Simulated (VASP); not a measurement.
BAs (zinc blende): the LDA highest Γ mode (no LO-TO splitting) against the volume, with the cell scaled uniformly; LDA's own equilibrium is at 13.332 Å³/atom. VASP (PAW), 520 eV cut-off, 15×15×15 Γ-centred mesh, Gaussian smearing of 0.010 eV, potentials B As.  Fit ln ω as a straight line in ln V.

| V (Å³/atom) | ln(ω/cm⁻¹) |
|---|---|
| 12.132 | 6.6464 |
| 12.532 | 6.6138 |
| 12.932 | 6.5822 |
| 13.332 | 6.5513 |
| 13.732 | 6.5212 |
| 14.132 | 6.4919 |

Problem. Fit the rows as the text says and predict the value at 11.732.

Solution. The slope is -1.01, a mode Grüneisen parameter of 1.01. The line misses the rows by up to 0.0002 and gives 6.6806 at 11.732. The run gave 6.6800, -0.0006 from the line.

Left out are failed runs and those whose mesh is unfit for this quantity.

The compound is BAs in the zinc blende structure.
